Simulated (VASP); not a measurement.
Calculation: PBE GGA, VASP's PBE PAW potentials (set 64) (plane waves; VASP).

VASP ran on this input.

**KPOINTS**
```
Automatic mesh
0
Gamma
6 6 6
0 0 0
```

**POSCAR**
```
K2S
5.2746340
  0.0000000000   0.7071068481   0.7071068481
  0.7071068481   0.0000000000   0.7071068481
  0.7071068481   0.7071068481   0.0000000000
K S
2 1
Cart
  0.3535534241   0.3535534241   0.3535534241
  1.0606602722   1.0606602722   1.0606602722
  0.7071068481   0.7071068481   0.0000000000
```

**INCAR**
```
SYSTEM = K2S
PREC = Accurate
ENCUT = 480
EDIFF = 1E-7
NELM = 100
ALGO = Normal
LREAL = .FALSE.
LASPH = .TRUE.
ISMEAR = 0
SIGMA = 0.05
GGA = PE
LWAVE = .FALSE.
LCHARG = .FALSE.
ISIF = 2
```

POTCAR, in this order: K_sv S (PBE.64 set). Program: vasp_std.

Output

**OUTCAR**
```
 ion  position               nearest neighbor table
   1  0.250  0.250  0.250-   3 3.23   3 3.23   3 3.23   3 3.23   2 3.73   2 3.73   2 3.73   2 3.73
                             2 3.73   2 3.73
   2  0.750  0.750  0.750-   3 3.23   3 3.23   3 3.23   3 3.23   1 3.73   1 3.73   1 3.73   1 3.73
                             1 3.73   1 3.73
   3  0.000  0.000  0.000-   1 3.23   2 3.23   2 3.23   2 3.23   2 3.23   1 3.23   1 3.23   1 3.23
  LATTYP: Found a face centered cubic cell.
 ALAT       =     7.4594596456
 Subroutine PRICEL returns:
 Original cell was already a primitive cell.
 Subroutine GETGRP returns: Found 48 space group operations
The static configuration has the point symmetry O_h .
The dynamic configuration has the point symmetry O_h .
 Subroutine INISYM returns: Found 48 space group operations
 Subroutine IBZKPT returns following result:
 Found     16 irreducible k-points:

 Following reciprocal coordinates:
            Coordinates               Weight
  0.000000  0.000000  0.000000      1.000000
  0.166667  0.000000  0.000000      8.000000
  0.333333  0.000000  0.000000      8.000000
  0.500000  0.000000  0.000000      4.000000
  0.166667  0.166667  0.000000      6.000000
  0.333333  0.166667  0.000000     24.000000
  0.500000  0.166667  0.000000     24.000000
 -0.333333  0.166667  0.000000     24.000000
 -0.166667  0.166667  0.000000     12.000000
  0.333333  0.333333  0.000000      6.000000
  0.500000  0.333333  0.000000     24.000000
 -0.333333  0.333333  0.000000     12.000000
  0.500000  0.500000  0.000000      3.000000
  0.500000  0.333333  0.166667     24.000000
 -0.333333  0.333333  0.166667     24.000000
 -0.333333  0.500000  0.166667     12.000000
   k-points           NKPTS =     16   k-points in BZ     NKDIM =     16   number of bands    NBANDS=     16
   number of dos      NEDOS =    301   number of ions     NIONS =      3
   total plane-waves  NPLWV =  64000
   dimension x,y,z NGX =    40 NGY =   40 NGZ =   40
   dimension x,y,z NGXF=    80 NGYF=   80 NGZF=   80
...
```

File OSZICAR:
```
       N       E                     dE             d eps       ncg     rms          rms(c)
DAV:   1     0.149687998729E+03    0.14969E+03   -0.10628E+04   512   0.121E+03
DAV:   2     0.282409073687E+01   -0.14686E+03   -0.14396E+03   560   0.330E+02
DAV:   3    -0.104788425688E+02   -0.13303E+02   -0.13284E+02   920   0.757E+01
DAV:   4    -0.108597108114E+02   -0.38087E+00   -0.38076E+00   744   0.118E+01
DAV:   5    -0.108722467843E+02   -0.12536E-01   -0.12536E-01   832   0.144E+00    0.517E+00
DAV:   6    -0.948300508149E+01    0.13892E+01   -0.42454E+00   616   0.866E+00    0.454E+00
DAV:   7    -0.940304114727E+01    0.79964E-01   -0.11161E+00   640   0.386E+00    0.361E+00
DAV:   8    -0.942079096535E+01   -0.17750E-01   -0.24023E-01   584   0.211E+00    0.548E-01
DAV:   9    -0.941476384344E+01    0.60271E-02   -0.70576E-02   664   0.913E-01    0.517E-01
DAV:  10    -0.942006917303E+01   -0.53053E-02   -0.78334E-03   528   0.413E-01    0.965E-02
DAV:  11    -0.942035599624E+01   -0.28682E-03   -0.23415E-03   664   0.173E-01    0.405E-02
DAV:  12    -0.942063143423E+01   -0.27544E-03   -0.10854E-03   528   0.122E-01    0.572E-02
DAV:  13    -0.942062111659E+01    0.10318E-04   -0.95080E-05   792   0.326E-02    0.230E-02
DAV:  14    -0.942061949798E+01    0.16186E-05   -0.18824E-05   600   0.137E-02    0.236E-03
DAV:  15    -0.942061959913E+01   -0.10115E-06   -0.59253E-07   608   0.435E-03    0.313E-03
DAV:  16    -0.942061976192E+01   -0.16279E-06   -0.18093E-07   448   0.201E-03    0.116E-03
DAV:  17    -0.942061981292E+01   -0.51001E-07   -0.63122E-08   584   0.110E-03
   1 F= -.94206198E+01 E0= -.94206198E+01  d E =-.106746E-12
```

OUTCAR:
```
------------------------ aborting loop because EDIFF is reached ----------------------------------------
  FORCE on cell =-STRESS in cart. coord.  units (eV):
  Direction    XX          YY          ZZ          XY          YZ          ZX
  --------------------------------------------------------------------------------------
  Total        0.0341067      0.0341067      0.0341067      0.0000000      0.0000000      0.0000000
  in kB        0.5266094      0.5266094      0.5266094      0.0000000      0.0000000      0.0000000
  external PRESSURE =       0.5266094 kB  Pullay stress =       0.0000000 kB
  volume of cell :      103.77
      direct lattice vectors                 reciprocal lattice vectors
     0.000000000  3.729729823  3.729729823    -0.134057968  0.134057968  0.134057968
     3.729729823  0.000000000  3.729729823     0.134057968 -0.134057968  0.134057968
     3.729729823  3.729729823  0.000000000     0.134057968  0.134057968 -0.134057968
  FREE ENERGIE OF THE ION-ELECTRON SYSTEM (eV)
  ---------------------------------------------------
  free  energy   TOTEN  =        -9.4206198129 eV

  energy  without entropy=       -9.4206198129  energy(sigma->0) =       -9.42061981
```
(Selected blocks of OUTCAR.)

The compound is K2S in the antifluorite structure. It was relaxed first.
